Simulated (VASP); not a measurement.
Computed with PBE GGA, VASP's PBE PAW potentials (set 64) (plane waves; VASP).

VASP ran on this input.

**INCAR**
```
ALGO  =  Normal
EDIFF  =  1E-7
ENCUT  =  400
GGA  =  PE
ICHARG  =  11
ISMEAR  =  0
LASPH  =  T
LCHARG  =  F
LMAXMIX  =  6
LORBIT  =  11
LREAL  =  F
LWAVE  =  F
NELM  =  100
PREC  =  Accurate
SIGMA  =  0.05
SYSTEM  =  Ta
```

KPOINTS:
```
k-points along high-symmetry lines
15
Line-mode
Reciprocal
  0.000000   0.000000   0.000000 ! GAMMA
  0.500000  -0.500000   0.500000 ! H

  0.500000  -0.500000   0.500000 ! H
  0.000000  -0.000000   0.500000 ! N

  0.000000  -0.000000   0.500000 ! N
  0.000000   0.000000   0.000000 ! GAMMA

  0.000000   0.000000   0.000000 ! GAMMA
  0.250000   0.250000   0.250000 ! P

  0.250000   0.250000   0.250000 ! P
  0.500000  -0.500000   0.500000 ! H

  0.250000   0.250000   0.250000 ! P
  0.000000  -0.000000   0.500000 ! N
```

### POSCAR
```
Ta
3.3194610
 -0.5000000054   0.5000000054   0.5000000054
  0.5000000054  -0.5000000054   0.5000000054
  0.5000000054   0.5000000054  -0.5000000054
Ta
1
direct
  0.0000000000   0.0000000000   0.0000000000
```

POTCAR, in this order: Ta_pv (PBE.64 set). Program: vasp_std. Read from the step before: CHGCAR.

Output

**OSZICAR**
```
       N       E                     dE             d eps       ncg     rms          rms(c)
DAV:   1     0.402939926101E+02    0.40294E+02   -0.59424E+03  1620   0.960E+02
DAV:   2    -0.118482398722E+02   -0.52142E+02   -0.51327E+02  2112   0.225E+02
DAV:   3    -0.124415161995E+02   -0.59328E+00   -0.56728E+00  2040   0.240E+01
DAV:   4    -0.124458596950E+02   -0.43435E-02   -0.42777E-02  1869   0.144E+00
DAV:   5    -0.124459040198E+02   -0.44325E-04   -0.44257E-04  1893   0.109E-01
DAV:   6    -0.124459051805E+02   -0.11607E-05   -0.11601E-05  2000   0.107E-02
DAV:   7    -0.124459051914E+02   -0.10925E-07   -0.11618E-07  1829   0.924E-04
   1 F= -.12445905E+02 E0= -.12443327E+02  d E =-.515699E-02
```

**OUTCAR**
```
 val. band max:        6.0579401142   @ k =   0.0000   0.0000   0.0357

 cond. band min:       6.0777904539   @ k =   0.0357  -0.0357   0.0357



 k-point     1 :       0.0000    0.0000    0.0000
  band No.  band energies     occupation
      1     -27.7740      2.00000
      2     -27.7740      2.00000
      3     -27.7740      2.00000
      4      -2.4941      2.00000
      5       6.0950      0.31332
      6       6.0950      0.31331
      7       6.0950      0.31331
      8       9.3150      0.00000
      9       9.3150      0.00000

 k-point     2 :       0.0357   -0.0357    0.0357
  band No.  band energies     occupation
      1     -27.7952      2.00000
      2     -27.7834      2.00000
      3     -27.7834      2.00000
      4      -2.3815      2.00000
      5       6.0778      0.60219
      6       6.0778      0.60218
      7       6.1481      0.01203
      8       9.1239      0.00000
      9       9.3789      0.00000

 k-point     3 :       0.0714   -0.0714    0.0714
  band No.  band energies     occupation
      1     -27.8553      2.00000
      2     -27.8112      2.00000
      3     -27.8112      2.00000
      4      -2.0505      2.00000
      5       6.0376      1.46186
      6       6.0376      1.46186
      7       6.3067      0.00000
      8       8.6020      0.00000
      9       9.5627      0.00000

 k-point     4 :       0.1071   -0.1071    0.1071
  band No.  band energies     occupation
      1     -27.9463      2.00000
      2     -27.8562      2.00000
      3     -27.8562      2.00000
      4      -1.5217      2.00000
      5       6.0035      1.88615
      6       6.0035      1.88614
      7       6.5683      0.00000
      8       7.8610      0.00000
      9       9.8382      0.00000

 k-point     5 :       0.1429   -0.1429    0.1429
  band No.  band energies     occupation
      1     -28.0560      2.00000
      2     -27.9163      2.00000
      3     -27.9163      2.00000
      4      -0.8285      2.00000
...
```

The density is held fixed in this step, so its total energy and stress have no physical meaning. The occupations and the two band edges come from filling the k-points of the path alone, not a full mesh: they don't give the true Fermi level, and the small space between the edges is no gap, as Ta is a metal. Unless said otherwise, spin-orbit coupling is left out, though it shifts the bands of the heavy elements here.

The compound is Ta in the bcc structure. It was relaxed first.
